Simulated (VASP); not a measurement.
Here is the system:

```yaml
crystal:
  lattice:
    - [3.73414, 0.00000, 0.00000]
    - [0.00000, 3.73414, 0.00000]
    - [0.00000, 0.00000, 6.16251]
  atoms:
    - { symbol: Bi, position: [0.00000, 0.50000, 0.78941] }
    - { symbol: Bi, position: [0.50000, 0.00000, 0.21059] }
    - { symbol: O, position: [0.00000, 0.00000, 0.00000] }
    - { symbol: O, position: [0.50000, 0.50000, 0.00000] }
    - { symbol: F, position: [0.50000, 0.00000, 0.64985] }
    - { symbol: F, position: [0.00000, 0.50000, 0.35015] }
```

These are PBEsol GGA, VASP's PBE PAW potentials (set 64) (plane waves; VASP 6.6.1) values and carry that method's errors. Settings: 520 eV cut-off, 6×6×4 Γ-centred mesh, Gaussian smearing of 0.010 eV, potentials Bi_d O F.

**Question.** Give the electronic dielectric tensor ε∞ (DFPT, local fields included).

**Answer.** 
```
5.33  0.00  0.00
0.00  5.33  0.00
0.00  0.00  4.44
```

**Question.** Give the Born effective charges.

**Answer.** 
```csv
atom,Z*xx,Z*yy,Z*zz,mean
Bi1,4.58,4.58,3.72,4.30
Bi2,4.58,4.58,3.72,4.30
O3,-2.81,-2.81,-1.82,-2.48
O4,-2.81,-2.81,-1.82,-2.48
F5,-1.77,-1.77,-1.90,-1.81
F6,-1.77,-1.77,-1.90,-1.81
```

**Question.** And the static tensor with the ions free?

**Answer.** 
```
1370  0.00  0.00
0.00  1370  0.00
0.00  0.00  20.0
```

**Question.** Which frequencies do the optical Γ-point modes have (no LO-TO splitting)?

**Answer.** 12 (×2), 47 (×2), 131 (×2), 158, 170, 230, 339 (×2), 424, 506 (×2), 523 cm⁻¹.

The structure comes from a computed database's BiOF entry (P4/nmm); how it stands against other phases isn't given here. It was relaxed first.
